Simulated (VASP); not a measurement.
A run of VASP 6.6.1:

INCAR

```
SYSTEM = PdS
PREC = Accurate
ENCUT = 520
EDIFF = 1E-6
ISMEAR = 0
SIGMA = 0.05
LREAL = .False.
LASPH = .True.
NELM = 100
ALGO = Normal
ISIF = 2
LWAVE = .False.
LCHARG = .False.
ISPIN = 2
MAGMOM = 0.5 0
LORBIT = 11
NUPDOWN = 3
LMAXMIX = 4
GGA = CA
NBANDS = 19
```

File KPOINTS:

```
Automatic mesh
0
Gamma
  6 6 6
  0 0 0
```

File POSCAR:

```
PdS
1.0
    0.0000000000      2.9609647500      2.9609647500
    2.9609647500      0.0000000000      2.9609647500
    2.9609647500      2.9609647500      0.0000000000
Pd S
1 1
Direct
    0.0000000000      0.0000000000      0.0000000000
    0.2500000000      0.2500000000      0.2500000000
```

Potentials or basis: VASP PAW LDA potentials, release 64 (Pd, S).

Run with:

```bash
$ cat potpaw_LDA.64/Pd/POTCAR potpaw_LDA.64/S/POTCAR > POTCAR
$ mpirun -np 1 vasp_std > vasp.out
```

Hardware: 1 thread of Intel(R) Xeon(R) 6975P-C (Granite Rapids) (shared host).

**Question.** How long does it take, and how much memory?

**Answer.** It took 17 s on 1 thread of Intel(R) Xeon(R) 6975P-C (Granite Rapids) (shared host), peak memory 0.16 GiB. Counts: scf iterations 15, k points 16.
